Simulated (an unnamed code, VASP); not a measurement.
**TiTeAs2S (1T-TiSTe under arsenene, AB) in two plane-wave programs**

Wanted: the spread between two codes on one cell, functional and k mesh. Of the first pair: The structure shown is the start of the unnamed-code relaxation below; VASP solves that cell, so the two are compared at the walk's first step.

Calculated with the unnamed code; plane waves, with VASP 6.6.1 beside it; PBE with D3(BJ).

## 1. The structure

The cell holds 5 atoms: 1 Te, 1 Ti, 1 S and 2 As. Cell: a = 3.595 Å, b = 3.595 Å, c = 46.572 Å, α = 90.0°, β = 90.0°, γ = 120.0°. Vacuum lies along c.

## 2. The unnamed code: relaxation, PBE with D3(BJ)

The unnamed code runs on its default PAW (the set named soft_2) files.

The two programs are compared at the cell with which this relaxation starts, whose forces are those of its first step.

The input, input.yaml:

```yaml
crystal:
  lattice:
    - [3.595, 0.0, 0.0]
    - [-1.7975, 3.1133613266, 0.0]
    - [0.0, 0.0, 46.5717493297]
  atoms:
    - { symbol: Te, position: [0.6666666667, 0.3333333333, 0.4165615481] }
    - { symbol: Ti, position: [0.0, 0.0, 0.458382661] }
    - { symbol: S, position: [0.3333333333, 0.6666666667, 0.488960575] }
    - { symbol: As, position: [0.0, 0.0, 0.5533773092] }
    - { symbol: As, position: [0.6666666667, 0.3333333333, 0.5834384519] }
  periodic: [true, true, false]
kpoints:
  mp_grid: { grid: [12, 12, 1] }
hamiltonian:
  xc: pbe
  dispersion: d3bj
scf:
  occupations: { method: fermi_dirac, width: 0.05 }
  convergence: { dr2_threshold: 1.0e-09 }
relax:
  f_tol: 0.004
  max_steps: 90
  cell: {}
output:
  write_potential: true
  write_density: true
  volumetric_format: npy
```

The run is started by

```console
dft run input.yaml --threads 8 --pin off --max-ram 12288MiB --backend cpu --events-out ev --progress --plain --runs-dir out
```

Numbers of over 12 decimals in the logs are rounded to 6 here.

The log of the run:

```text
Warning: relax.cell: scf.convergence.dr2_threshold = 1e-9 eV is looser than the 1.58310472971e-10 eV advised for a relaxation that steers and ends on the stress (1e-10 eV for each atom of the cell: 5, times the square of relax.cell.stress_2d_tol = 0.05 N/m over 17.8 Å (the atoms' height at the walk's start and 5 Å past either face), 2.813e-2 GPa, over a crystal's default 0.05). What an SCF threshold leaves in a stress goes as its square root, and in the free energy as the threshold itself, and one threshold admits the most on a small cell: [figures from the program's tests cut] Set scf.convergence.dr2_threshold to 1.58310472971e-10 eV or tighter. [rest of the remark cut]
Engine: dft, aarch64-unknown-linux-gnu
Pseudopotentials: kind: paw
Pseudopotential: Te, paw, valence charge 16, recommended cutoff 420 eV (normal), Te.paw
Pseudopotential: Ti, paw, valence charge 12, recommended cutoff 420 eV (normal), Ti.paw
Pseudopotential: S, paw, valence charge 6, recommended cutoff 420 eV (normal), S.paw
Pseudopotential: As, paw, valence charge 15, recommended cutoff 420 eV (normal), As.paw
Functional definition: PBE
  parameter kappa = 0.804
  parameter beta = 0.066725
  exchange = pbe_x(kappa = kappa, mu = beta*pi^2/3)
  correlation = pbe_c(beta = beta)
Crystal: 5 atoms, lattice volume = 521.256 Å³
Basis set: ecut = 420 eV, 10043 PW (Γ), exchange–correlation on 50×50×640 points (8 copies of the dense FFT grid, shifted against one another)
Bands: 39, of which v1, the nominal top of the filled ones, is band 32 counted from 1 (31 counted from 0)
Symmetry: 6 space group operations
Space group: P3m1 (ITA 156), of the structure as read, at distance tolerance 8.0e-5 Å
k-points: 19 of 144 (time reversal used)
Non-local potential: Te, projectors of the file, l = 0: 2, l = 1: 2, l = 2: 2, l = 3: 2
Non-local potential: Ti, projectors of the file, l = 0: 3, l = 1: 2, l = 2: 3, l = 3: 1
Non-local potential: S, projectors of the file, l = 0: 2, l = 1: 2, l = 2: 2
Non-local potential: As, projectors of the file, l = 0: 2, l = 1: 2, l = 2: 3, l = 3: 1
PAW form: soft (Blöchl's): semilocal exchange-correlation on the pseudo side does not see the compensation charge
PAW one-centre angular grid: Te, 590 points (default); XC on 64 Gauss nodes
PAW one-centre angular grid: Ti, 590 points (default); XC on 64 Gauss nodes
PAW one-centre angular grid: S, 110 points (default); XC on 64 Gauss nodes
PAW one-centre angular grid: As, 590 points (default); XC on 64 Gauss nodes
Initial density: superposition of atomic densities (neutral atoms: chi_scale 0, normalization atom), corrected by the library's trained network
Initial wavefunctions: pseudopotential atomic-orbital guess
Functional: x = pbe(κ = 0.804, μ = 0.219515), c = pbe(β = 0.066725)
SCF iter   1: F=—  HF=-20098.476976 eV  |F-HF|=—  |Δ(HF+E_count)|=         —  Δρ=2.33e-3  dr2=2.46e-1  ethr=1.77e-3  ⟨swp⟩=13.4  Hψ=4166  notcnv=0
preconditioner: auto → LDOS  [metal: Δε(μ)=0.096 eV  Ē_g=7.123 eV  σ=0.050 eV  W_gap=0.45  n_scr=28 (ndim 8)  ℏωp=8.3 eV  f_vac=0.746  D(μ)=1.16/eV (n_scr^D=8)  β→1.0]
SCF iter   2: F=—  HF=-20098.587503 eV  |F-HF|=—  |Δ(HF+E_count)|=   1.11e-1  Δρ=8.28e-3  dr2=3.25e0  ethr=3.84e-4  ⟨swp⟩=4.4  Hψ=1641  notcnv=0  defer=8  recentre
SCF iter   3: F=—  HF=-20098.453019 eV  |F-HF|=—  |Δ(HF+E_count)|=   1.34e-1  Δρ=1.11e-3  dr2=4.35e-2  ethr=3.84e-4  ⟨swp⟩=4.3  Hψ=1349  notcnv=0  defer=8
SCF iter   4: F=—  HF=-20098.449369 eV  |F-HF|=—  |Δ(HF+E_count)|=   3.65e-3  Δρ=6.72e-4  dr2=2.29e-2  ethr=6.79e-5  ⟨swp⟩=2.7  Hψ=1336  notcnv=0  defer=7
SCF iter   5: F=—  HF=-20098.447550 eV  |F-HF|=—  |Δ(HF+E_count)|=   1.82e-3  Δρ=3.39e-4  dr2=3.83e-3  ethr=3.58e-5  ⟨swp⟩=2.9  Hψ=1110  notcnv=0  defer=7
SCF iter   6: F=—  HF=-20098.447142 eV  |F-HF|=—  |Δ(HF+E_count)|=   4.08e-4  Δρ=1.11e-4  dr2=9.81e-4  ethr=5.99e-6  ⟨swp⟩=2.9  Hψ=1047  notcnv=0  defer=7
SCF iter   7: F=—  HF=-20098.447108 eV  |F-HF|=—  |Δ(HF+E_count)|=   3.34e-5  Δρ=5.16e-5  dr2=3.51e-5  ethr=1.53e-6  ⟨swp⟩=2.3  Hψ=934  notcnv=0  defer=7
SCF iter   8: F=—  HF=-20098.447082 eV  |F-HF|=—  |Δ(HF+E_count)|=   2.57e-5  Δρ=2.00e-5  dr2=5.74e-6  ethr=5.48e-8  ⟨swp⟩=3.0  Hψ=1135  notcnv=0  defer=7
SCF iter   9: F=—  HF=-20098.447131 eV  |F-HF|=—  |Δ(HF+E_count)|=   4.89e-5  Δρ=6.21e-6  dr2=1.87e-7  ethr=8.98e-9  ⟨swp⟩=2.5  Hψ=1334  notcnv=0  defer=7
[...]
SCF 7 converged in 9 iterations: F = -20098.657302 eV  dr2 = 3.44e-10
relax step   7: F+E_penalty+E_count = -20098.65730195 eV  Δ(F+E_penalty+E_count) = -4.707e-4 eV  max|allowed force component| = 1.432e-2 eV/Å  Δτ_max = 0.0278 Å  P = -0.007 N/m  Ω = 506.868 Å³  energy of the carried Pulay correction = +3.645e-4 eV  fix = [c, alpha, beta]  reactions: c -0.000 N/m  (9 SCF iters, accepted)
[...]
relax step   8: F+E_penalty+E_count = -20098.65731299 eV  Δ(F+E_penalty+E_count) = -1.104e-5 eV  max|allowed force component| = 3.972e-4 eV/Å  Δτ_max = 0.0015 Å  P = -0.002 N/m  Ω = 507.002 Å³  energy of the carried Pulay correction = +3.611e-4 eV  fix = [c, alpha, beta]  reactions: c -0.000 N/m  (8 SCF iters, accepted)
[...]
relax step   9: F+E_penalty+E_count = -20098.65694443 eV  Δ(F+E_penalty+E_count) = +3.686e-4 eV  max|allowed force component| = 4.171e-4 eV/Å  Δτ_max = 0.0000 Å  P = -0.001 N/m  Ω = 507.002 Å³  fix = [c, alpha, beta]  reactions: c -0.000 N/m  stress off target by 8.93e-4 N/m on what of the cell is left free  SCF on the basis re-selected at this cell (its energy is not comparable with the rows above)  (6 SCF iters)
basis re-selected at this cell: Δ(F+E_penalty+E_count) = +3.686e-4 eV, ΔP = +0.001 N/m vs the last step (what re-selecting the basis moved, of the pressure what is left beyond the Pulay correction that the steps carried, after the strain that the cell walked since its last selection, with what the two solves' SCF thresholds leave and, on support functions, any second-order correction that the steps lacked; it is no measure of the basis error at this ecutwfc). The dense FFT grid was sized anew with the basis: this SCF ran on 24×24×320 points, the steps before it on 25×25×320, so part of this shift can come from that change (see relax.cell in the input reference). [rest of the remark cut]
SCF converged after 6 iterations
Free energy (F): -20098.656944 eV
Harris-Foulkes:  -20098.656944 eV  (|F-HF|=1.01e-9)
Internal energy: -20098.645336 eV  (E = F + TS)
E sigma→0 (E₀):  -20098.651140 eV
Entropy (-TS):   -0.011609 eV (-2.322 meV/atom)
Fermi energy:    -4.891577 eV
--- Per-component energies (eV) ---
  E_band       = -1842.141870
  E_kinetic    = 765.315081
  E_local      = -284610.138507  (includes V_loc(G=0)·N_el)
  E_nonlocal   = -1615.767765
  E_hartree    = 142090.036002
  E_xc         = -477.995125
  E_vxc        = -472.706076  (∫ρ·V_xc dr)
  E_paw        = -9978.951071  (= ΣΔE_a)
  E_vpaw       = -88.920673  (= ΣTr[D̂ρ^β])
  E_aug_tail   = -0.000043  (compensation charges beyond the density's cutoff)
  E_ewald      = 133730.541534
  E_disp       = -1.685441  (pairwise vdW)
  E_smearing   = -0.011609  (= −TS)
  E_closure    = -0.000000  (closes the sum)
  Σ components = -20098.656944   (vs F -20098.656944, Δ=0.00e0)
--- Forces (eV/Å), atoms counted from 1 ---
  atom   1  Te    -0.00000000    -0.00000000    -0.00015480
  atom   2  Ti     0.00000000     0.00000000     0.00041750
  atom   3  S      0.00000000     0.00000000    -0.00025054
  atom   4  As     0.00000000    -0.00000000    -0.00032490
  atom   5  As     0.00000000     0.00000000     0.00031496
  max |Σ_I F_I| component: 2.22e-6 eV/Å
--- 2D stress c σ (N/m, compression-positive) ---
       -0.000893      -0.000000      -0.000000
        0.000000      -0.000893      -0.000000
       -0.000000      -0.000000      -0.000000
  P = ½ c Tr σ = -0.0009 N/m
--- Band table (eV; the first three rows and the last of 19) ---
  k-point 0: bands = [... 28 lower, -4.9643, -4.9643, -4.5845, -4.5845, -3.8583, -3.8583, -3.7340, -2.6089, ... 3 higher]
  k-point 1: bands = [... 28 lower, -5.4568, -5.1864, -5.0095, -4.7996, -4.2184, -3.6842, -3.3772, -2.1528, ... 3 higher]
  k-point 2: bands = [... 28 lower, -6.0999, -5.6723, -5.3981, -5.1432, -4.4107, -3.4883, -3.4492, -2.6257, ... 3 higher]
  k-point 18: bands = [... 28 lower, -7.5941, -7.2004, -7.1521, -7.0692, -3.9318, -3.8539, -3.8272, -3.1273, ... 3 higher]
  the weakly bound empty levels are not read free of the cell's end (no_gap_told)
--- Relaxed structure (8 steps of the walk, 7 accepted, 1 SCFs on fresh bases) ---
  F+E_penalty+E_count = -20098.65694443 eV   max|allowed force component| = 4.171e-4 eV/Å   (the final SCF, on the basis selected at the relaxed cell)
  cell:  # Å, volume = 507.0018 Å³
    - [3.545506, 0, 0]
    - [-1.772753, 3.070498, 0]
    - [0, 0, 46.5717493297]
  atoms:
    - { symbol: Te, position: [0.666667, 0.333333, 0.419616] }
    - { symbol: Ti, position: [1.9878841245072696e-17, -8.881784196952786e-17, 0.460409] }
    - { symbol: S, position: [0.333333, 0.666667, 0.487183] }
    - { symbol: As, position: [1.191925333705864e-17, -8.881784196952781e-17, 0.551684] }
    - { symbol: As, position: [0.666667, 0.333333, 0.581829] }
```

The job ended after 45 s (8 threads of Arm Neoverse V2, shared host; peak memory 1.4 GiB).

Reading the cycles: dr2 is the Hartree energy of the density residual (eV), the measure of convergence; HF is the Harris–Foulkes estimate of the energy, which meets the free energy F at convergence.

## 3. VASP: single point, PBE with D3(BJ), start cell, pair 1

The same cell, functional, mesh and smearing now go to VASP, with its own data sets.

Lines of VASP's logs that name or quote its potential files are left out.

The input, INCAR:

```
SYSTEM = TiTeAs2S
PREC = Accurate
ENCUT = 400
EDIFF = 1E-06
NELM = 120
ISMEAR = -1
SIGMA = 0.05
LREAL = .FALSE.
ALGO = Normal
GGA = PE
IVDW = 12
NBANDS = 23
LASPH = .TRUE.
LORBIT = 11
LWAVE = .FALSE.
LCHARG = .FALSE.
ISIF = 2
LDIPOL = .TRUE.
IDIPOL = 3
DIPOL = 0.5 0.5 0.5
LVHAR = .TRUE.
GGA_COMPAT = .FALSE.
NELMDL = -8
KPAR = 2
```

The input, POSCAR:

```
TiTeAs2S
1.0
    3.5950000000      0.0000000000      0.0000000000
   -1.7975000000      3.1133610000      0.0000000000
    0.0000000000      0.0000000000     46.5717490000
Te Ti S As
1 1 1 2
Direct
    0.6666666667      0.3333333333      0.4165615511
    0.0000000000      1.0000000000      0.4583826560
    0.3333333334      0.6666666666      0.4889605714
    0.0000000000      1.0000000000      0.5533773061
    0.6666666667      0.3333333333      0.5834384489
```

The input, KPOINTS:

```
Automatic mesh
0
Gamma
12 12 1
0 0 0
```

The projector-augmented-wave data sets are Te, Ti_sv, S and As (PBE family, release 64).

The run is started by

```console
mpirun -np 2 vasp_std
```

The log of the run:

```text
[banner, memory and clock lines left out]
running    2 mpi-ranks, on    1 nodes
 distrk:  each k-point on    1 cores,    2 groups
 distr:  one band on    1 cores,    1 groups

 POSCAR found type information on POSCAR TeTiS As
 POSCAR found :  4 types and       5 ions
 LDA part: xc-table for (Slater+PW92), standard interpolation
 POSCAR, INCAR and KPOINTS ok, starting setup
 FFT: planning ... GRIDC
 FFT: planning ... GRID_SOFT
 FFT: planning ... GRID
 WAVECAR not read
 entering main loop
       N       E                     dE             d eps       ncg     rms          rms(c)
DAV:   1     0.221488634707E+03    0.22149E+03   -0.11912E+04  1066   0.877E+02
DAV:   2     0.228259919882E+01   -0.21921E+03   -0.21222E+03  1340   0.223E+02
DAV:   3    -0.284184266883E+02   -0.30701E+02   -0.30489E+02  1423   0.798E+01
DAV:   4    -0.304263788979E+02   -0.20080E+01   -0.20039E+01  1280   0.198E+01
DAV:   5    -0.305505025798E+02   -0.12412E+00   -0.12412E+00  1251   0.369E+00
DAV:   6    -0.305518998784E+02   -0.13973E-02   -0.13972E-02  1277   0.567E-01
DAV:   7    -0.305519408699E+02   -0.40991E-04   -0.40991E-04  1316   0.880E-02
DAV:   8    -0.305519416632E+02   -0.79334E-06   -0.79344E-06  1253   0.122E-02    0.132E+01
DAV:   9    -0.306348669767E+02   -0.82925E-01   -0.43258E+01  1292   0.370E+01    0.196E+01
DAV:  10    -0.278553783326E+02    0.27795E+01   -0.59271E+01  1300   0.465E+01    0.673E+00
DAV:  11    -0.288404853410E+02   -0.98511E+00   -0.54793E+01  1186   0.207E+01    0.575E+00
DAV:  12    -0.276495270336E+02    0.11910E+01   -0.11333E+01  1107   0.125E+01    0.422E+00
DAV:  13    -0.273608396758E+02    0.28869E+00   -0.14219E+00  1193   0.703E+00    0.185E+00
DAV:  14    -0.273396226496E+02    0.21217E-01   -0.81957E-02  1146   0.179E+00    0.102E+00
[...]
DAV:  28    -0.273039944340E+02   -0.22142E-04   -0.33522E-06   788   0.111E-02    0.334E-03
DAV:  29    -0.273040064151E+02   -0.11981E-04   -0.14627E-06   767   0.597E-03    0.609E-03
DAV:  30    -0.273040089317E+02   -0.25167E-05   -0.40646E-07   584   0.557E-03    0.345E-03
DAV:  31    -0.273040108180E+02   -0.18863E-05   -0.31006E-07   500   0.355E-03    0.208E-03
DAV:  32    -0.273040134046E+02   -0.25866E-05   -0.13717E-07   612   0.184E-03    0.670E-04
DAV:  33    -0.273040146127E+02   -0.12081E-05   -0.23780E-08   472   0.950E-04    0.476E-04
DAV:  34    -0.273040162752E+02   -0.16625E-05   -0.55575E-08   577   0.150E-03    0.551E-04
DAV:  35    -0.273040169526E+02   -0.67733E-06   -0.14727E-08   451   0.761E-04
   1 F= -.28905695E+02 E0= -.28899599E+02  d E =-.121927E-01
```

Hardware: 2 MPI ranks of Intel Xeon Platinum 8488C (Sapphire Rapids), shared host.

From OUTCAR (step 3):

```text
ion  position               nearest neighbor table
   1  0.667  0.333  0.417-   2 2.85   2 2.85   2 2.85
   2  0.000  0.000  0.458-   3 2.52   3 2.52   3 2.52   1 2.85   1 2.85   1 2.85
   3  0.333  0.667  0.489-   2 2.52   2 2.52   2 2.52
   4  0.000  0.000  0.553-   5 2.50   5 2.50   5 2.50
   5  0.667  0.333  0.583-   4 2.50   4 2.50   4 2.50

  LATTYP: Found a hexagonal cell.
 ALAT       =     3.5950000000
 C/A-ratio  =    12.9545894298

 Subroutine GETGRP returns: Found  6 space group operations
 (whereof  6 operations were pure point group operations)

The static configuration has the point symmetry C_3v.

 Found     19 irreducible k-points:

   k-points           NKPTS =     19   k-points in BZ     NKDIM =     19   number of bands    NBANDS=     23

   dimension x,y,z NGX =    24 NGY =   24 NGZ =  320
   dimension x,y,z NGXF=    48 NGYF=   48 NGZF=  640

   ENCUT  =  400.0 eV  29.40 Ry    5.42 a.u.   5.86  5.86 75.95*2*pi/ulx,y,z

   NELECT =      34.0000    total number of electrons

 k-points in reciprocal lattice and weights: Automatic mesh
   0.00000000  0.00000000  0.00000000       0.007
   0.08333333  0.00000000  0.00000000       0.042
   0.16666667 -0.00000000  0.00000000       0.042
   0.25000000  0.00000000  0.00000000       0.042
   0.33333333 -0.00000000  0.00000000       0.042
   0.41666667  0.00000000  0.00000000       0.042
   0.50000000  0.00000000  0.00000000       0.021
   0.08333333  0.08333333  0.00000000       0.042
   0.16666667  0.08333333  0.00000000       0.083
[...]
0.33333333  0.25000000  0.00000000       0.083
   0.33333333  0.33333333  0.00000000       0.014

 dipolmoment           0.000000      0.000000      0.034826 electrons x Angstroem

 average (electrostatic) potential at core
       1 -96.9246       2 -84.5465       3 -94.0918       4 -57.0463       5 -57.0136

 E-fermi :  -2.6954

 k-point     1 :       0.0000    0.0000    0.0000
  band No.  band energies     occupation
    ...
     11      -4.9498      2.00000
     12      -4.8626      2.00000
     13      -3.0864      1.99920
     14      -2.7604      1.57172
     15      -2.7604      1.57171
     16      -2.2685      0.00039
     17      -2.2685      0.00039
     18      -1.8238      0.00000
     19      -1.7924      0.00000
     20      -1.7924      0.00000
    ...

 k-point     2 :       0.0833    0.0000    0.0000
  band No.  band energies     occupation
    ...
     12      -4.5790      2.00000
     13      -3.6402      2.00000
     14      -3.0453      1.99817
     15      -2.9692      1.99166
     16      -2.7509      1.50453
     17      -2.5004      0.03970
     18      -2.0875      0.00001
     19      -1.6008      0.00000
     20      -1.4369      0.00000
     21      -0.0861      0.00000
    ...

 k-point     3 :       0.1667   -0.0000    0.0000
  band No.  band energies     occupation
    ...
     13      -4.3678      2.00000
     14      -3.8071      2.00000
     15      -3.4297      2.00000
     16      -3.0009      1.99557
     17      -2.8334      1.88105
     18      -2.2407      0.00022
     19      -1.4244      0.00000
     20      -1.4024      0.00000
     21      -0.4865      0.00000
     22      -0.2892      0.00000
    ...

 Edisp (eV)   -1.60168

  Total      -3.19511    -3.19511    -3.89304     0.00000     0.00000     0.00000
  in kB      -9.82077    -9.82077   -11.96599     0.00000     0.00000     0.00000
  external pressure =      -10.54 kB  Pullay stress =        0.00 kB

  energy-cutoff  :      400.00
  volume of cell :      521.26
      direct lattice vectors                 reciprocal lattice vectors
     3.595000000  0.000000000  0.000000000     0.278164117  0.160598145  0.000000000
    -1.797500000  3.113361000  0.000000000     0.000000000  0.321196289  0.000000000
     0.000000000  0.000000000 46.571749000     0.000000000  0.000000000  0.021472245

 POSITION                                       TOTAL-FORCE (eV/Angst)
 -----------------------------------------------------------------------------------
      1.79750      1.03779     19.40000         0.000000     -0.000000      0.693408
      0.00000      0.00000     21.34768        -0.000000     -0.000000      0.873711
      0.00000      2.07557     22.77175         0.000000      0.000000     -1.515124
      0.00000      0.00000     25.77175        -0.000000     -0.000000     -0.002879
      1.79750      1.03779     27.17175         0.000000     -0.000000     -0.049116
 -----------------------------------------------------------------------------------
    total drift:                               -0.000000      0.000001     -0.001538

  FREE ENERGIE OF THE ION-ELECTRON SYSTEM (eV)
  ---------------------------------------------------
  free  energy   TOTEN  =       -28.9056954458 eV

  energy  without entropy=      -28.8935027183  energy(sigma->0) =      -28.89959908

 vacuum level on the upper side and lower side of the slab         2.570         2.007

 total charge
# of ion       s       p       d       tot
------------------------------------------
    1        1.392   1.955   0.036   3.383
    2        2.161   6.120   1.791  10.072
    3        1.354   2.330   0.000   3.684
    4        1.302   1.361   0.043   2.706
    5        1.295   1.374   0.042   2.710
--------------------------------------------------
tot          7.504  13.140   1.911  22.555

[... 3 further parts left out ...]
```

This run has no spin polarisation, so a moment on Ti, if there is one, isn't seen.

(Part 1 of 2 ends here.)

[Lines on the potential files, build, host, timing and source positions are cut from VASP's logs without a mark.]

[Logs are printed without paths, hosts, clocks, repeated set-up lines and the standing remarks that a program may print on its own settings, such as how far it seeks lower states.]

[Hosts, paths, dates, database ids (printed as entryN), source tags and the programs' standing remarks are cut or masked in the printed files.]

[VASP runs that did not converge can be left out without a line of their own.]
